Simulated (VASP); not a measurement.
OSZICAR of a VASP run on Mg₂Sn (antifluorite):

File OSZICAR:
```
       N       E                     dE             d eps       ncg     rms          rms(c)
DAV:   1     0.890314927137E+02    0.89031E+02   -0.85780E+03   759   0.145E+03
DAV:   2    -0.773422216210E+00   -0.89805E+02   -0.87636E+02   774   0.320E+02
DAV:   3    -0.753951100422E+01   -0.67661E+01   -0.67018E+01   977   0.841E+01
DAV:   4    -0.770558379640E+01   -0.16607E+00   -0.16604E+00   870   0.143E+01
DAV:   5    -0.771217651161E+01   -0.65927E-02   -0.65926E-02  1097   0.273E+00    0.326E+00
DAV:   6    -0.748014416834E+01    0.23203E+00   -0.25917E-01   884   0.225E+00    0.184E+00
DAV:   7    -0.741731578214E+01    0.62828E-01   -0.21665E-01   919   0.317E+00    0.469E-01
DAV:   8    -0.741870758534E+01   -0.13918E-02   -0.14848E-02   899   0.165E+00    0.166E-01
DAV:   9    -0.741892698775E+01   -0.21940E-03   -0.11726E-03   929   0.473E-01    0.320E-02
DAV:  10    -0.741892851274E+01   -0.15250E-05   -0.97473E-05   878   0.693E-02    0.131E-02
DAV:  11    -0.741894121745E+01   -0.12705E-04   -0.39153E-05   827   0.564E-02    0.833E-03
DAV:  12    -0.741894127310E+01   -0.55652E-07   -0.77178E-07   947   0.112E-02
   1 F= -.80818801E+01 E0= -.80821082E+01  d E =0.684106E-03
```

Which electronic solver shows in the log?

It is blocked Davidson (ALGO = Normal, or the opening steps of other solvers). The INCAR had ALGO = Normal.

Can the final energy be trusted as converged?

Self-consistency was reached. It stopped with EDIFF = 1E-7, NELM = 100 (PBE GGA with D3 dispersion (zero damping), plane waves, VASP's PBE PAW potentials (set 64)).

The compound is Mg2Sn in the antifluorite structure. It was relaxed first.
